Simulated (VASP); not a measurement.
Given:

```
CELL_PARAMETERS angstrom
      0.00000     2.57000     2.57000
      2.57000     0.00000     2.57000
      2.57000     2.57000     0.00000
ATOMIC_POSITIONS crystal
  Li 0.00000 0.00000 0.00000
  Cl 0.50000 0.50000 0.50000
```

The numbers are results of eigenvalue-self-consistent GW0 on PBE orbitals, VASP's PBE PAW potentials (set 64) (plane waves; VASP), not measurements. Settings: PREC = Normal, 500 eV cut-off, 4×4×4 Γ-centred mesh, Gaussian smearing of 0.010 eV, potentials Li_sv_GW Cl_GW.

The mesh is coarse and the basis finite, so the quasiparticle values are not converged.

Q: The job: LiCl (rock salt), 2 atoms, evGW0@PBE, GW step (160 bands), 500 eV, 4×4×4 Γ-centred mesh. Roughly how much core time does it take on a busy server core?

A: About 10 core-minutes (one run on a shared machine, a rough figure). It had 8 irreducible k-points, 160 bands, up to 878 plane waves and 4 GW iterations.

The compound is LiCl in the rock salt structure. The cell was not relaxed at this level. The k-mesh is coarse (spacing up to 0.53 per Å, 2π included), so the numbers may not be converged in it.
